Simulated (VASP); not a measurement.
Consider the following.

```
CELL_PARAMETERS angstrom
      4.18887     0.00000     0.00000
     -2.09443     3.62766     0.00000
      0.00000     0.00000    24.62554
ATOMIC_POSITIONS crystal
  Bi 0.33333 0.66667 0.42083
  Bi 0.00000 0.00000 0.57917
  Se 0.00000 0.00000 0.35746
  Se 0.66667 0.33333 0.50000
  Se 0.33333 0.66667 0.64254
```

All values below come from PBE GGA, VASP's PBE PAW potentials (set 64) (plane waves; VASP). Numerical set-up: PREC = Normal, 400 eV cut-off, 12×12×1 Γ-centred mesh, Gaussian smearing of 0.050 eV, potentials Bi_d Se.

Q: Predict the energy per atom (σ→0).

A: 
| Property | Value |
|---|---|
| energy per atom (σ→0) | -4.045 eV/atom |

The absolute energy has meaning only against runs of the same code, potentials and settings.

The cell is a sheet with vacuum, built from Bi2Se3 (tetradymite).
